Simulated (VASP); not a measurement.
**The (2 1 0) face of Li (space group 229): relaxation and electronic structure**

Wanted: how the (2 1 0) face of Li (space group 229) relaxes, and what it costs to take an electron out.

Main program and level: VASP 6.6.1; PBEsol; plane waves and PAW (Li).

### 1. The starting structure

The cell holds 12 atoms: 12 Li. Its edges and angles: a = 3.509 Å, b = 7.847 Å, c = 21.632 Å, α = 90.0°, β = 90.0°, γ = 90.0°. It derives from Li (Lithium). Vacuum lies along c.

Coordinates:

```xyz
12
Lattice="3.5093 0.0000 0.0000 0.0000 7.8470 0.0000 0.0000 0.0000 21.6317" Properties=species:S:1:pos:R:3
Li    3.5093    2.4849   15.1317
Li    1.7547    0.1308   14.3470
Li    3.5093    5.6237   13.5623
Li    1.7547    3.2696   12.7776
Li    3.5093    0.9155   11.9929
Li    1.7547    6.4084   11.2082
Li    3.5093    4.0543   10.4235
Li    1.7547    1.7002    9.6388
Li    3.5093    7.1931    8.8541
Li    1.7547    4.8390    8.0694
Li    3.5093    2.4849    7.2847
Li    1.7547    0.1308    6.5000
```

### 2. Relaxing the slab

The free atoms relax, while those held by selective dynamics keep their cut positions.

Contents of INCAR:

```
SYSTEM = Li
PREC = Normal
ENCUT = 300
EDIFF = 1E-05
NELM = 120
ISMEAR = 0
SIGMA = 0.05
LREAL = .FALSE.
ALGO = Fast
GGA = PS
NBANDS = 18
LORBIT = 11
LWAVE = .FALSE.
LCHARG = .FALSE.
KPAR = 2
NCORE = 2
IBRION = 2
NSW = 40
ISIF = 2
EDIFFG = -0.03
POTIM = 0.4
MAXMIX = 40
IDIPOL = 3
LDIPOL = .TRUE.
DIPOL = 0.5 0.5 0.5
```

Contents of POSCAR:

```
Li
1.0
    3.5093000000      0.0000000000      0.0000000000
    0.0000000000      7.8470333534      0.0000000000
    0.0000000000      0.0000000000     21.6317366888
Li
12
Selective dynamics
Direct
    1.0000000000      0.3166666670      0.6995155730  T T T
    0.5000000000      0.0166666670      0.6632400140  T T T
    1.0000000000      0.7166666670      0.6269644560  T T T
    0.5000000000      0.4166666670      0.5906888970  T T T
    1.0000000000      0.1166666670      0.5544133380  F F F
    0.5000000000      0.8166666670      0.5181377790  F F F
    1.0000000000      0.5166666670      0.4818622210  F F F
    0.5000000000      0.2166666670      0.4455866620  F F F
    1.0000000000      0.9166666670      0.4093111030  T T T
    0.5000000000      0.6166666670      0.3730355440  T T T
    1.0000000000      0.3166666670      0.3367599860  T T T
    0.5000000000      0.0166666670      0.3004844270  T T T
```

Contents of KPOINTS:

```
Automatic mesh
0
Gamma
7 3 1
0 0 0
```

Potentials, in the order of the species: Li (PBE family, release 64).

Started as:

```sh
> mpirun -np 4 vasp_std
```

Output:

```text
[banner, memory and clock lines left out]
running    4 mpi-ranks, on    1 nodes
 distrk:  each k-point on    2 cores,    2 groups
 distr:  one band on    2 cores,    1 groups

 POSCAR found type information on POSCAR Li
 POSCAR found :  1 types and      12 ions
|                                                                             |
|               ----> ADVICE to this user running VASP <----                  |
|                                                                             |
|     You enforced a specific xc type in the INCAR file but a different       |
|     [... a line on the potential file left out ...]
|     I HOPE YOU KNOW WHAT YOU ARE DOING!                                     |
|                                                                             |

 LDA part: xc-table for (Slater+PW92), standard interpolation
 POSCAR, INCAR and KPOINTS ok, starting setup
 FFT: planning ... GRIDC
 FFT: planning ... GRID_SOFT
 FFT: planning ... GRID
 WAVECAR not read
 entering main loop
       N       E                     dE             d eps       ncg     rms          rms(c)
DAV:   1    -0.756735656553E+01   -0.75674E+01   -0.20518E+03   288   0.260E+02
DAV:   2    -0.231400052348E+02   -0.15573E+02   -0.14151E+02   394   0.419E+01
DAV:   3    -0.241202819996E+02   -0.98028E+00   -0.96259E+00   380   0.103E+01
DAV:   4    -0.241663188207E+02   -0.46037E-01   -0.46020E-01   480   0.248E+00
DAV:   5    -0.241671180534E+02   -0.79923E-03   -0.79921E-03   462   0.313E-01    0.249E+00
RMM:   6    -0.219486860414E+02    0.22184E+01   -0.40761E-01   291   0.115E+00    0.118E+00
RMM:   7    -0.216827909736E+02    0.26590E+00   -0.16639E-01   295   0.877E-01    0.689E-01
RMM:   8    -0.215621417287E+02    0.12065E+00   -0.17515E-01   288   0.784E-01    0.233E-01
RMM:   9    -0.215616609898E+02    0.48074E-03   -0.23604E-02   296   0.442E-01    0.218E-01
RMM:  10    -0.215676440362E+02   -0.59830E-02   -0.67803E-03   290   0.242E-01    0.899E-02
RMM:  11    -0.215655046817E+02    0.21394E-02   -0.28432E-03   290   0.148E-01    0.572E-02
RMM:  12    -0.215683520676E+02   -0.28474E-02   -0.33272E-03   288   0.128E-01    0.353E-02
RMM:  13    -0.215682708456E+02    0.81222E-04   -0.77229E-04   288   0.787E-02    0.190E-02
RMM:  14    -0.215691382709E+02   -0.86743E-03   -0.25292E-04   292   0.538E-02    0.174E-02
RMM:  15    -0.215697164743E+02   -0.57820E-03   -0.20917E-04   288   0.401E-02    0.951E-03
RMM:  16    -0.215699147111E+02   -0.19824E-03   -0.43208E-05   270   0.208E-02    0.376E-03
RMM:  17    -0.215701030543E+02   -0.18834E-03   -0.21227E-05   249   0.138E-02    0.294E-03
RMM:  18    -0.215701265438E+02   -0.23489E-04   -0.49622E-06   218   0.783E-03    0.604E-04
RMM:  19    -0.215701316331E+02   -0.50892E-05   -0.13790E-06   190   0.460E-03
   1 F= -.21570132E+02 E0= -.21562917E+02  d E =-.215701E+02
 curvature:   0.00 expect dE= 0.000E+00 dE for cont linesearch  0.000E+00
 trial: gam= 0.00000 g(F)=  0.401E-02 g(S)=  0.000E+00 ort = 0.000E+00 (trialstep = 0.100E+01)
 search vector abs. value=  0.401E-02
 bond charge predicted
       N       E                     dE             d eps       ncg     rms          rms(c)
DAV:   1    -0.215741513495E+02   -0.40248E-02   -0.32372E-03   368   0.188E-01    0.214E-02
RMM:   2    -0.215740871098E+02    0.64240E-04   -0.12455E-04   288   0.383E-02    0.482E-03
RMM:   3    -0.215740837076E+02    0.34022E-05   -0.31540E-05   282   0.217E-02
   2 F= -.21574084E+02 E0= -.21566945E+02  d E =-.395207E-02
[... from here on, the cycles between the ionic steps are left out ...]
   3 F= -.21585374E+02 E0= -.21578521E+02  d E =-.152428E-01
   4 F= -.21605278E+02 E0= -.21599011E+02  d E =-.351462E-01
   5 F= -.21633316E+02 E0= -.21628082E+02  d E =-.631842E-01
   6 F= -.21633510E+02 E0= -.21627861E+02  d E =-.633783E-01
   7 F= -.21643506E+02 E0= -.21638535E+02  d E =-.733741E-01
   8 F= -.21651570E+02 E0= -.21646631E+02  d E =-.806447E-02
   9 F= -.21657333E+02 E0= -.21652179E+02  d E =-.138271E-01
  10 F= -.21657690E+02 E0= -.21652402E+02  d E =-.141846E-01
  11 F= -.21661618E+02 E0= -.21656455E+02  d E =-.392809E-02
 trial-energy change:   -0.003928  1 .order   -0.003877   -0.004461   -0.003293
 step:  27.6713(harm= 39.6956)  dis= 0.07294  next Energy=   -21.664591 (dE=-0.690E-02)
 bond charge predicted
       N       E                     dE             d eps       ncg     rms          rms(c)
DAV:   1    -0.216665312796E+02   -0.49147E-02   -0.14646E-01   294   0.131E+00    0.925E-02
RMM:   2    -0.216655073262E+02    0.10240E-02   -0.43576E-03   288   0.252E-01    0.161E-02
RMM:   3    -0.216656315939E+02   -0.12427E-03   -0.11494E-03   307   0.136E-01    0.780E-03
RMM:   4    -0.216656536871E+02   -0.22093E-04   -0.20871E-04   317   0.582E-02    0.450E-03
RMM:   5    -0.216656563664E+02   -0.26794E-05   -0.20307E-05   256   0.175E-02
  12 F= -.21665656E+02 E0= -.21660468E+02  d E =-.796600E-02
 curvature: -24.35 expect dE=-0.214E-02 dE for cont linesearch -0.788E-03
 trial: gam=-0.14918 g(F)=  0.878E-04 g(S)=  0.000E+00 ort = 0.143E-03 (trialstep = 0.138E+02)
 search vector abs. value=  0.592E-04
 reached required accuracy - stopping structural energy minimisation
```

Run time: 20 s. Hardware: 4 MPI ranks of Intel Xeon 6975P-C (Granite Rapids), shared host; peak memory 0.68 GiB; 77 s of CPU time.

Lines that name or quote the potential files are left out of all logs, and their timing lines are given in words.

From OUTCAR (step 2):

```text
ion  position               nearest neighbor table
   1  0.000  0.317  0.700-   4 3.04   4 3.04   2 3.04   2 3.04
   2  0.500  0.017  0.663-   5 3.04   5 3.04   3 3.04   3 3.04   1 3.04   1 3.04
   3  0.000  0.717  0.627-   2 3.04   2 3.04   4 3.04   4 3.04   6 3.04   6 3.04
   4  0.500  0.417  0.591-   1 3.04   7 3.04   1 3.04   7 3.04   3 3.04   3 3.04   5 3.04   5 3.04

  LATTYP: Found a simple orthorhombic cell.
 ALAT       =     3.5093000000
 B/A-ratio  =     2.2360679775
 C/A-ratio  =     6.1641172567

 Subroutine GETGRP returns: Found  4 space group operations
 (whereof  2 operations were pure point group operations)

The static configuration has the point symmetry C_1h.
 The point group associated with its full space group is C_2h.

 Found      8 irreducible k-points:

   k-points           NKPTS =      8   k-points in BZ     NKDIM =      8   number of bands    NBANDS=     18

   dimension x,y,z NGX =    16 NGY =   36 NGZ =   96
   dimension x,y,z NGXF=    32 NGYF=   72 NGZF=  192

   ENCUT  =  300.0 eV  22.05 Ry    4.70 a.u.   4.96 11.08 30.55*2*pi/ulx,y,z

   NELECT =      12.0000    total number of electrons

 k-points in reciprocal lattice and weights: Automatic mesh
   0.00000000  0.00000000  0.00000000       0.048
   0.14285714  0.00000000  0.00000000       0.095
   0.28571429  0.00000000  0.00000000       0.095
   0.42857143  0.00000000  0.00000000       0.095
   0.00000000  0.33333333  0.00000000       0.095
   0.14285714  0.33333333  0.00000000       0.190
   0.28571429  0.33333333  0.00000000       0.190
   0.42857143  0.33333333  0.00000000       0.190

 dipolmoment           0.000000      0.000000      0.000000 electrons x Angstroem

 average (electrostatic) potential at core
       1 -33.0370       2 -32.6911       3 -32.4711       4 -32.0788       5 -32.1267
       6 -32.1347       7 -32.1347       8 -32.1267       9 -32.0788      10 -32.4711
      11 -32.6911      12 -33.0370

 E-fermi :  -1.4941

 k-point     1 :       0.0000    0.0000    0.0000
  band No.  band energies     occupation
    ...
      4      -2.9756      2.00000
      5      -2.8896      2.00000
      6      -2.2764      2.00000
      7      -2.2357      2.00000
      8      -1.7890      2.00000
      9      -1.1283      0.00000
     10      -0.9568      0.00000
     11      -0.7947      0.00000
     12      -0.0378      0.00000
     13       0.3954      0.00000
    ...

 k-point     2 :       0.1429    0.0000    0.0000
  band No.  band energies     occupation
    ...
      4      -2.7908      2.00000
      5      -2.6991      2.00000
      6      -2.0867      2.00000
      7      -2.0541      2.00000
      8      -1.5854      1.99017
      9      -0.9274      0.00000
     10      -0.7758      0.00000
     11      -0.5668      0.00000
     12       0.1839      0.00000
     13       0.5572      0.00000
    ...

 k-point     3 :       0.2857    0.0000    0.0000
  band No.  band energies     occupation
    ...
      3      -2.3843      2.00000
      4      -2.2529      2.00000
      5      -2.1428      2.00000
      6      -1.5446      1.84660
      7      -1.5432      1.83535
      8      -1.0157      0.00000
      9      -0.4283      0.00000
     10      -0.3432      0.00000
     11      -0.0812      0.00000
     12       0.0278      0.00000
    ...

  Total       -1.1408547     -1.5102884     -0.1543679      0.0000000     -0.0333703      0.0000000
  in kB       -3.0684816     -4.0621231     -0.4151933      0.0000000     -0.0897540      0.0000000
  external PRESSURE =      -2.5152660 kB  Pullay stress =       0.0000000 kB

  energy-cutoff  :      300.00
  volume of cell :      595.69
      direct lattice vectors                 reciprocal lattice vectors
     3.509300000  0.000000000  0.000000000     0.284957114  0.000000000  0.000000000
     0.000000000  7.847033353  0.000000000     0.000000000  0.127436695  0.000000000
     0.000000000  0.000000000 21.631736689     0.000000000  0.000000000  0.046228373

 POSITION                                       TOTAL-FORCE (eV/Angst)
 -----------------------------------------------------------------------------------
      0.00000      2.72128     14.91897         0.000000      0.000805     -0.021795
      1.75465      0.19753     14.19602         0.000000     -0.011445      0.004810
      0.00000      5.52970     13.45978         0.000000      0.009332     -0.003023
      1.75465      3.19364     12.62132         0.000000      0.020136      0.002497
      0.00000      0.91549     11.99292         0.000000     -0.034729     -0.029892
      1.75465      6.40841     11.20822         0.000000     -0.004588      0.066631
      0.00000      4.05430     10.42352         0.000000      0.004588     -0.066631
      1.75465      1.70019      9.63881         0.000000      0.034729      0.029892
      0.00000      7.26907      9.01041         0.000000     -0.020136     -0.002497
      1.75465      4.93301      8.17195         0.000000     -0.009332      0.003023
      0.00000      2.41814      7.43572         0.000000      0.011445     -0.004810
      1.75465      7.74143      6.71277         0.000000     -0.000805      0.021795
 -----------------------------------------------------------------------------------
    total drift:                               -0.000000      0.000000      0.000000

  FREE ENERGIE OF THE ION-ELECTRON SYSTEM (eV)
  ---------------------------------------------------
  free  energy   TOTEN  =       -21.6656563664 eV

  energy  without entropy=      -21.6552790935  energy(sigma->0) =      -21.66046773

 reached required accuracy - stopping structural energy minimisation

 vacuum level on the upper side and lower side of the slab         1.419         1.419

 total charge
# of ion       s       p       d       tot
------------------------------------------
    1        0.108   0.059   0.000   0.167
    2        0.110   0.072   0.000   0.182
    3        0.109   0.078   0.000   0.187
    4        0.115   0.104   0.000   0.219
    5        0.112   0.100   0.000   0.212
    6        0.110   0.099   0.000   0.208
    7        0.110   0.099   0.000   0.208
    8        0.112   0.100   0.000   0.212
    9        0.115   0.104   0.000   0.219
   10        0.109   0.078   0.000   0.187
   11        0.110   0.072   0.000   0.182
   12        0.108   0.059   0.000   0.167
--------------------------------------------------
tot          1.327   1.025   0.000   2.352

[... 3 further parts left out ...]
```

CONTCAR:

```
Li
   1.00000000000000
     3.5093000000000001    0.0000000000000000    0.0000000000000000
     0.0000000000000000    7.8470333533999996    0.0000000000000000
     0.0000000000000000    0.0000000000000000   21.6317366888000002
  Li
    12
Selective dynamics
Direct
     0.0000000000000000    0.3467908799296398    0.6896796934651621   T   T   T
     0.5000000000000000    0.0251729881102902    0.6562589504347527   T   T   T
     0.0000000000000000    0.7046863521357876    0.6222238754936735   T   T   T
     0.5000000000000000    0.4069868542154872    0.5834632772649697   T   T   T
     0.0000000000000000    0.1166666669999969    0.5544133380000034   F   F   F
     0.5000000000000000    0.8166666669999998    0.5181377789999999   F   F   F
     0.0000000000000000    0.5166666670000026    0.4818622210000001   F   F   F
     0.5000000000000000    0.2166666669999984    0.4455866619999966   F   F   F
     0.0000000000000000    0.9263464797845153    0.4165367227350301   T   T   T
     0.5000000000000000    0.6286469818642078    0.3777761245063266   T   T   T
     0.0000000000000000    0.3081603458897123    0.3437410495652476   T   T   T
     0.5000000000000000    0.9865424540703626    0.3103203065348379   T   T   T
```

The PAW data sets were made with PBE, which is usual practice but a small mismatch for other functionals. The run keeps the 4 symmetry operations of its start, so it cannot find a distortion of lower symmetry.

Relaxation path:

```
step  energy less that of the first step (eV)  largest force (eV/Å)
   1                                   0.0000                0.1653
   2                                  -0.0040                0.1613
   3                                  -0.0152                0.1504
   4                                  -0.0351                0.1270
   5                                  -0.0632                0.0844
   6                                  -0.0634                0.1524
   7                                  -0.0734                0.1149
   8                                  -0.0814                0.0708
   9                                  -0.0872                0.0485
  10                                  -0.0876                0.0541
  11                                  -0.0915                0.0414
  12                                  -0.0955                0.0218
```

The atoms that moved most (Å):

```
atom     dx      dy      dz  length
Li12  0.000  -0.236   0.213   0.318
 Li1  0.000   0.236  -0.213   0.318
 Li4  0.000  -0.076  -0.156   0.174
 Li9  0.000   0.076   0.156   0.174
 Li2  0.000   0.067  -0.151   0.165
Li11  0.000  -0.067   0.151   0.165
 Li3  0.000  -0.094  -0.103   0.139
Li10  0.000   0.094   0.103   0.139
```

Final coordinates:

```xyz
12
Lattice="3.5093 0.0000 0.0000 0.0000 7.8470 0.0000 0.0000 0.0000 21.6317" Properties=species:S:1:pos:R:3
Li    3.5093    2.7213   14.9190
Li    1.7547    0.1975   14.1960
Li    3.5093    5.5297   13.4598
Li    1.7547    3.1936   12.6213
Li    3.5093    0.9155   11.9929
Li    1.7547    6.4084   11.2082
Li    3.5093    4.0543   10.4235
Li    1.7547    1.7002    9.6388
Li    3.5093    7.2691    9.0104
Li    1.7547    4.9330    8.1720
Li    3.5093    2.4181    7.4357
Li    1.7547   -0.1056    6.7128
```

This step gave:

```yaml
electronic_cycles: 72
electrons: 12
free_energy_toten: -21.67 eV
energy_at_zero_smearing: -21.66 eV
fermi_energy: -1.494 eV
labelled_metallic_from_the_levels_on_this_mesh: yes
dipole_moment: 0, 0, 0 e·Å
```

The run ended after 12 ionic steps, 0.096 eV below its first step, once the forces on the free atoms met EDIFFG = -0.03.

Only the dipole across the slab is computed (IDIPOL = 3); zeros along the plane are no results.

(Part 1 of 3 ends here.)

[Lines on the potential files, build, host, timing and source positions are cut from VASP's logs without a mark.]

[Logs are printed without paths, hosts, clocks, repeated set-up lines and the standing remarks that a program may print on its own settings, such as how far it seeks lower states.]

[Hosts, paths, dates, database ids (printed as entryN), source tags and the programs' standing remarks are cut or masked in the printed files.]

[In band tables of VASP the shares of atoms and orbitals are scaled to a sum of 1 inside the atoms' spheres.]

[Runs that stopped without an error message from VASP are left out.]
